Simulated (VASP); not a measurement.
Output of a VASP run:

OSZICAR:
```
       N       E                     dE             d eps       ncg     rms          rms(c)
DAV:   1     0.370267082736E+03    0.37027E+03   -0.25617E+04   868   0.972E+02
DAV:   2    -0.220062819278E+01   -0.37247E+03   -0.36537E+03   990   0.286E+02
DAV:   3    -0.231298459845E+02   -0.20929E+02   -0.20836E+02  1018   0.670E+01
DAV:   4    -0.233499314421E+02   -0.22009E+00   -0.21972E+00   992   0.652E+00
DAV:   5    -0.233522262510E+02   -0.22948E-02   -0.22942E-02   980   0.616E-01    0.124E+01
DAV:   6    -0.218254667945E+02    0.15268E+01   -0.33606E+00   973   0.122E+01    0.966E+00
DAV:   7    -0.217702453325E+02    0.55221E-01   -0.16044E+00   892   0.482E+00    0.265E+00
DAV:   8    -0.217442706818E+02    0.25975E-01   -0.23171E-01   905   0.323E+00    0.603E-01
DAV:   9    -0.217452637430E+02   -0.99306E-03   -0.25118E-02   931   0.124E+00    0.215E-01
DAV:  10    -0.217454289907E+02   -0.16525E-03   -0.17236E-03   983   0.347E-01    0.872E-02
DAV:  11    -0.217456915330E+02   -0.26254E-03   -0.40053E-04   928   0.976E-02    0.290E-02
DAV:  12    -0.217457252237E+02   -0.33691E-04   -0.68204E-05   978   0.581E-02    0.159E-02
DAV:  13    -0.217457301346E+02   -0.49109E-05   -0.10496E-05   968   0.240E-02    0.467E-03
DAV:  14    -0.217457330324E+02   -0.28978E-05   -0.49778E-06   679   0.833E-03    0.181E-03
DAV:  15    -0.217457333206E+02   -0.28816E-06   -0.21159E-07   608   0.286E-03
   1 F= -.21745733E+02 E0= -.21745455E+02  d E =-.555960E-03
```

File OUTCAR:
```
------------------------ aborting loop because EDIFF is reached ----------------------------------------
  FORCE on cell =-STRESS in cart. coord.  units (eV):
  Direction    XX          YY          ZZ          XY          YZ          ZX
  --------------------------------------------------------------------------------------
  Total        1.3018092      1.3505814      1.6068188      0.4756689     -0.2781797      0.7438412
  in kB        8.8569344      9.1887587     10.9320852      3.2362411     -1.8926120      5.0607668
  external PRESSURE =       9.6592594 kB  Pullay stress =       0.0000000 kB
  volume of cell :      235.49
      direct lattice vectors                 reciprocal lattice vectors
     4.363146000  0.000000000  0.000000000     0.229192422  0.132324316  0.000000000
    -2.181573000  3.778595000  0.000000000     0.000000000  0.264648633  0.000000000
     0.000000000  0.000000000 14.283821000     0.000000000  0.000000000  0.070009278
  FREE ENERGIE OF THE ION-ELECTRON SYSTEM (eV)
  ---------------------------------------------------
  free  energy   TOTEN  =       -21.7457333206 eV

  energy  without entropy=      -21.7451773606  energy(sigma->0) =      -21.74545534
```
(Selected blocks of OUTCAR.)

**POSCAR**
```
CdSe
1
    4.3631460000     0.0000000000     0.0000000000
   -2.1815730000     3.7785950000     0.0000000000
    0.0000000000     0.0000000000    14.2838210000
Cd Se
4 4
Direct
  0.0079840000   0.0019640000  -0.0015610000
  0.0073300000  -0.0004800000   0.5016820000
  0.6703160000   0.3178840000   0.7473330000
  0.3333300000   0.6655750000   0.2494740000
 -0.0004520000   0.0065810000   0.8095460000
 -0.0094940000   0.0129760000   0.3151880000
  0.6544960000   0.3356870000   0.5618030000
  0.3364900000   0.6598140000   0.0677940000
```

Question: Reconstruct the remaining input files.

Answer: This is not unique; one that fits is the input of the run itself, PBE GGA, plane waves, VASP's PBE PAW potentials (set 64).

**INCAR**
```
SYSTEM = CdSe
PREC = Accurate
ENCUT = 300
EDIFF = 1E-6
NELM = 100
ALGO = Normal
LREAL = .FALSE.
LASPH = .TRUE.
ISMEAR = 0
SIGMA = 0.136
GGA = PE
LMAXMIX = 4
LWAVE = .FALSE.
LCHARG = .FALSE.
ISIF = 2
```

File KPOINTS:
```
Automatic mesh
0
gamma
4 4 1
```

POTCAR, in this order: Cd Se (PBE.64 set). Program: vasp_std.

At this cut-off the stress carries a Pulay error, which pulls relaxed volumes low.

The structure was generated: CdSe was put into an ordered model structure, which need not be its known phase. The cell was not relaxed at this level, atoms are displaced from their ideal sites. The k-mesh is coarse (spacing up to 0.44 per Å, 2π included), so the numbers may not be converged in it.
